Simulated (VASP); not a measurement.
Here is the system:

```
CeH2
1.0
    0.00000     2.74121     2.74121
    2.74121     0.00000     2.74121
    2.74121     2.74121     0.00000
Ce H
1 2
Direct
  0.00000   0.00000   0.00000
  0.75000   0.75000   0.75000
  0.25000   0.25000   0.25000
```

These are r2SCAN meta-GGA, VASP's PBE PAW potentials (set 64) (plane waves; VASP 6.6.1) values and carry that method's errors. Run with 480 eV cut-off, 10×10×10 Γ-centred mesh, first-order Methfessel-Paxton smearing of 0.10 eV, potentials Ce H.

Energy and stress use the plane-wave basis of the starting cell. The run has a spin-polarised start and no Hubbard U on the Ce 4f shell. At ambient pressure real CeH2 has a localised 4f electron with a local moment, which a semilocal functional can miss, and with it the right volume.

Question: The ions, cell shape and volume at an external pressure of 20.0 GPa are relaxed. Which structure does the run end with?

Answer: 
```
CeH2
1.0
    0.00000     2.53933     2.53933
    2.53933     0.00000     2.53933
    2.53933     2.53933     0.00000
Ce H
1 2
Cartesian
  0.00000   0.00000   0.00000
  3.80899   3.80899   3.80899
  1.26966   1.26966   1.26966
```
Space group Fm-3m (225), at a tolerance of 0.03 Å. The cell ends with 0.00 μB, on the sites 0.00 0.00 0.00 μB.

Question: How do energy and volume change from the first to the last step?

Answer: The energy (σ→0) changes by +134.8 meV/atom and the volume by -20.5 %, in 3 ionic steps.

| step | E(σ→0) (eV) | max force (eV/Å) | pressure (GPa) | volume (Å³) |
|---|---|---|---|---|
| 1 | -39.5220 | 0.000 | -0.16 | 41.20 |
| 2 | -38.9750 | 0.000 | 24.84 | 31.73 |
| 3 | -39.1178 | 0.000 | 20.13 | 32.75 |

The structure comes from a computed database's CeH2 entry (Fm-3m); how it stands against other phases isn't given here. This run relaxes it under an external pressure of 20 GPa. Symmetry was kept, so distortions that lower it aren't found.
